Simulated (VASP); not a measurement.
Level of theory: PBE GGA, VASP's PBE PAW potentials (set 64) (plane waves; VASP 6.6.1).

Input for VASP

INCAR:
```
! general
SYSTEM  = BaTiO3
PREC    = Accurate
ENCUT   = 400
LREAL   = F
LASPH   = T

! electronic loop
EDIFF   = 1E-6
NELM    = 100
ALGO    = Normal
LMAXMIX = 4

! smearing
ISMEAR  = 0
SIGMA   = 0.05

! functional
GGA     = PE

! ions
ISIF    = 2

! output
LWAVE   = F
LCHARG  = F
```

File KPOINTS:
```
Automatic mesh
0
Gamma
5 5 5
0 0 0
```

**POSCAR**
```
BaTiO3
1
    4.0215050000     0.0000000000     0.0000000000
    0.0000000000     4.0215050000     0.0000000000
    0.0000000000     0.0000000000     4.1346610000
Ba Ti O
1 1 3
Direct
  0.5000000000   0.5000000000   0.5825400000
  0.0000000000   0.0000000000   0.1000400000
  0.0000000000   0.5000000000   0.0642200000
  0.5000000000   0.0000000000   0.0642200000
  0.0000000000   0.0000000000   0.5489700000
```

POTCAR, in this order: Ba_sv Ti_sv O (PBE.64 set). Program: vasp_std.

Output

**OSZICAR**
```
       N       E                     dE             d eps       ncg     rms          rms(c)
DAV:   1     0.376970411318E+03    0.37697E+03   -0.17464E+04   864   0.145E+03
DAV:   2    -0.152170448190E+02   -0.39219E+03   -0.38456E+03  1104   0.426E+02
DAV:   3    -0.497123859707E+02   -0.34495E+02   -0.34090E+02  1264   0.128E+02
DAV:   4    -0.508205317234E+02   -0.11081E+01   -0.11077E+01  1264   0.206E+01
DAV:   5    -0.508424148833E+02   -0.21883E-01   -0.21882E-01  1192   0.250E+00    0.230E+01
DAV:   6    -0.402978992871E+02    0.10545E+02   -0.75356E+01  1368   0.758E+01    0.101E+01
DAV:   7    -0.402789728126E+02    0.18926E-01   -0.13192E+01  1136   0.266E+01    0.656E+00
DAV:   8    -0.400683753565E+02    0.21060E+00   -0.10319E+00  1184   0.976E+00    0.288E+00
DAV:   9    -0.400967418713E+02   -0.28367E-01   -0.27364E-01  1136   0.408E+00    0.128E+00
DAV:  10    -0.400816954686E+02    0.15046E-01   -0.98247E-02  1152   0.324E+00    0.392E-01
DAV:  11    -0.400804896573E+02    0.12058E-02   -0.82406E-03  1208   0.734E-01    0.120E-01
DAV:  12    -0.400803701979E+02    0.11946E-03   -0.80348E-04  1016   0.227E-01    0.381E-02
DAV:  13    -0.400803788587E+02   -0.86608E-05   -0.14564E-04  1152   0.106E-01    0.205E-02
DAV:  14    -0.400803732330E+02    0.56257E-05   -0.55583E-05  1128   0.759E-02    0.550E-03
DAV:  15    -0.400803743603E+02   -0.11272E-05   -0.60779E-06  1048   0.175E-02    0.386E-03
DAV:  16    -0.400803742363E+02    0.12403E-06   -0.47615E-07   504   0.602E-03
   1 F= -.40080374E+02 E0= -.40080374E+02  d E =-.174906E-30
```

File OUTCAR:
```
------------------------ aborting loop because EDIFF is reached ----------------------------------------
  FORCE on cell =-STRESS in cart. coord.  units (eV):
  Direction    XX          YY          ZZ          XY          YZ          ZX
  --------------------------------------------------------------------------------------
  Total       -2.2466612     -2.2466612     -2.1196743      0.0000000      0.0000000      0.0000000
  in kB      -53.8308246    -53.8308246    -50.7881722      0.0000000      0.0000000      0.0000000
  external PRESSURE =     -52.8166071 kB  Pullay stress =       0.0000000 kB
  volume of cell :       66.87
      direct lattice vectors                 reciprocal lattice vectors
     4.021505000  0.000000000  0.000000000     0.248663125  0.000000000  0.000000000
     0.000000000  4.021505000  0.000000000     0.000000000  0.248663125  0.000000000
     0.000000000  0.000000000  4.134661000     0.000000000  0.000000000  0.241857797
 POSITION                                       TOTAL-FORCE (eV/Angst)
 -----------------------------------------------------------------------------------
      2.01075      2.01075      2.40861        -0.000000      0.000000      0.024688
      0.00000      0.00000      0.41363         0.000000      0.000000      0.263000
      0.00000      2.01075      0.26553        -0.000000      0.000000     -0.024622
      2.01075      0.00000      0.26553        -0.000000      0.000000     -0.024622
      0.00000      0.00000      2.26980        -0.000000      0.000000     -0.238445
 -----------------------------------------------------------------------------------
    total drift:                               -0.000000     -0.000000     -0.000258
  FREE ENERGIE OF THE ION-ELECTRON SYSTEM (eV)
  ---------------------------------------------------
  free  energy   TOTEN  =       -40.0803742363 eV

  energy  without entropy=      -40.0803742363  energy(sigma->0) =      -40.08037424
```
(Selected blocks of OUTCAR.)

### OUTCAR
```
 val. band max:        3.4498083176   @ k =   0.4000   0.4000   0.2000

 cond. band min:       5.3698397390   @ k =   0.0000   0.0000   0.0000


 Fermi energy:         3.8530797452

 k-point     1 :       0.0000    0.0000    0.0000
  band No.  band energies     occupation
      1     -53.0720      2.00000
      2     -29.3538      2.00000
      3     -29.2758      2.00000
      4     -29.2758      2.00000
      5     -21.4384      2.00000
      6     -13.2822      2.00000
      7     -12.6664      2.00000
      8     -12.5563      2.00000
      9      -6.6238      2.00000
     10      -6.5839      2.00000
     11      -6.5839      2.00000
     12       1.1679      2.00000
     13       1.2399      2.00000
     14       1.2399      2.00000
     15       2.2009      2.00000
     16       2.2009      2.00000
     17       2.4464      2.00000
     18       3.0082      2.00000
     19       3.1704      2.00000
     20       3.1704      2.00000
     21       5.3698      0.00000
     22       5.7745      0.00000
     23       5.7745      0.00000
     24       7.4660      0.00000

 k-point     2 :       0.2000    0.0000    0.0000
  band No.  band energies     occupation
      1     -53.0716      2.00000
      2     -29.3532      2.00000
      3     -29.2923      2.00000
      4     -29.2752      2.00000
      5     -21.4040      2.00000
      6     -13.3081      2.00000
      7     -12.6411      2.00000
      8     -12.5243      2.00000
      9      -6.5751      2.00000
     10      -6.5307      2.00000
     11      -6.4790      2.00000
     12       0.6638      2.00000
     13       1.0896      2.00000
     14       1.1520      2.00000
     15       1.7467      2.00000
     16       1.9556      2.00000
     17       2.2405      2.00000
     18       2.5276      2.00000
     19       2.8266      2.00000
     20       2.9394      2.00000
     21       5.7892      0.00000
     22       6.0370      0.00000
     23       6.0955      0.00000
     24       7.5726      0.00000
...
```

At this cut-off the stress carries a Pulay error, which pulls relaxed volumes low. Unless said otherwise, spin-orbit coupling is left out, though it shifts the bands of the heavy elements here.

The structure comes from a computed database's BaTiO3 entry; how it stands against other phases isn't given here. The cell was not relaxed at this level. The run is one of a series of settings (AEXX removed, HFRCUT removed, ISYM removed, LHFCALC removed, PRECFOCK removed against the base run), some of them coarse on purpose.
